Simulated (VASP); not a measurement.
Data:

```
CELL_PARAMETERS angstrom
      1.98900    -3.44506     0.00000
      1.98900     3.44506     0.00000
      0.00000     0.00000     5.43794
ATOMIC_POSITIONS crystal
  Mn 0.00000 0.00000 0.50000
  Mn 0.00000 0.00000 0.00000
  Sb 0.33333 0.66667 0.25000
  Sb 0.66667 0.33333 0.75000
```
Starting moments (μB, in the order of the record's atoms Mn Mn Sb Sb): 2.8 2.8 -0.1 -0.1.

Method: PBEsol GGA, VASP's PBE PAW potentials (set 64) (plane waves; VASP). Settings: 480 eV cut-off, 12×12×8 Γ-centred mesh, first-order Methfessel-Paxton smearing of 0.10 eV, potentials Mn_pv Sb.

Each row applies one change to this cell, which was relaxed at other settings and keeps the small stress of the first row; at a fixed cut-off the stress holds a Pulay part, so it need not integrate to ΔE exactly. Stress is in GPa, positive when the cell is compressed.

```
change                                    ΔE (meV/atom)    σxx    σyy    σzz  largest shear component, with its sign (GPa)  largest force (eV/Å)  moment (μB)
----------------------------------------  -------------  -----  -----  -----  --------------------------------------------  --------------------  -----------
none                                                0.0   0.44   0.44   0.56                                          0.00                 0.000         5.62
biaxial strain of -0.5 % in the xy plane            1.0   1.20   1.20   0.97                                          0.00                 0.000         5.51
biaxial strain of +1.5 % in the xy plane            1.4  -1.65  -1.65  -0.37                                          0.00                 0.000         5.93
biaxial strain of -1.5 % in the xy plane            6.1   3.15   3.15   2.08                                          0.00                 0.000         5.32
biaxial strain of +2.0 % in the xy plane            3.6  -2.44  -2.44  -0.75                                          0.00                 0.000         6.00
biaxial strain of -2.0 % in the xy plane            ___    ___    ___    ___                                           ___                   ___          ___
biaxial strain of +2.5 % in the xy plane            6.8  -3.14  -3.14  -1.07                                          0.00                 0.000         6.07
biaxial strain of -2.5 % in the xy plane           16.2   5.30   5.30   3.22                                          0.00                 0.000         5.11
biaxial strain of +3.0 % in the xy plane            ___    ___    ___    ___                                           ___                   ___          ___
biaxial strain of -3.0 % in the xy plane           22.9   6.43   6.43   3.77                                          0.00                 0.000         4.99
```

### Question
Some entries are withheld; supply them.

### Answer

- biaxial strain of -2.0 % in the xy plane, ΔE (meV/atom): 10.6
- biaxial strain of -2.0 % in the xy plane, σxx: 4.23
- biaxial strain of -2.0 % in the xy plane, σyy: 4.23
- biaxial strain of -2.0 % in the xy plane, σzz: 2.68
- biaxial strain of -2.0 % in the xy plane, largest shear component, with its sign (GPa): 0.00
- biaxial strain of -2.0 % in the xy plane, largest force (eV/Å): 0.000
- biaxial strain of -2.0 % in the xy plane, moment (μB): 5.23
- biaxial strain of +3.0 % in the xy plane, ΔE (meV/atom): 10.8
- biaxial strain of +3.0 % in the xy plane, σxx: -3.76
- biaxial strain of +3.0 % in the xy plane, σyy: -3.76
- biaxial strain of +3.0 % in the xy plane, σzz: -1.33
- biaxial strain of +3.0 % in the xy plane, largest shear component, with its sign (GPa): 0.00
- biaxial strain of +3.0 % in the xy plane, largest force (eV/Å): 0.000
- biaxial strain of +3.0 % in the xy plane, moment (μB): 6.15

Failed runs are left out, and for metals the shear rows, which the mesh's noise covers.

The compound is MnSb in the NiAs type structure. The spin order is the one that the start imposed; others were not tried in this run.
